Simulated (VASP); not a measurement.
```xyz
2
Lattice="0.0000 3.0962 3.0962 3.0962 0.0000 3.0962 3.0962 3.0962 0.0000" Properties=species:S:1:pos:R:3 pbc="T T T"
Hg     0.0000     0.0000     0.0000
Se     1.5481     1.5481     1.5481
```

Method: r2SCAN meta-GGA, VASP's PBE PAW potentials (set 64) (plane waves; VASP). Settings: 520 eV cut-off, 9×9×9 Γ-centred mesh, first-order Methfessel-Paxton smearing of 0.10 eV, potentials Hg Se.

Unless said otherwise, spin-orbit coupling is left out, though it shifts the bands of the heavy elements here.

### Question
What does the run give for the energy per atom (σ→0), band gap (on the k-mesh) with the smallest direct gap where there is one?

### Answer

| Item | Value |
|---|---|
| band gap (on the k-mesh) | none (metal, semimetal or under 0.01 eV) |
| energy per atom (σ→0) | -32.075 eV/atom |

The compound is HgSe in the zinc blende structure. It was relaxed first, which changed the volume by +6 %. The start is the result of an earlier pass.
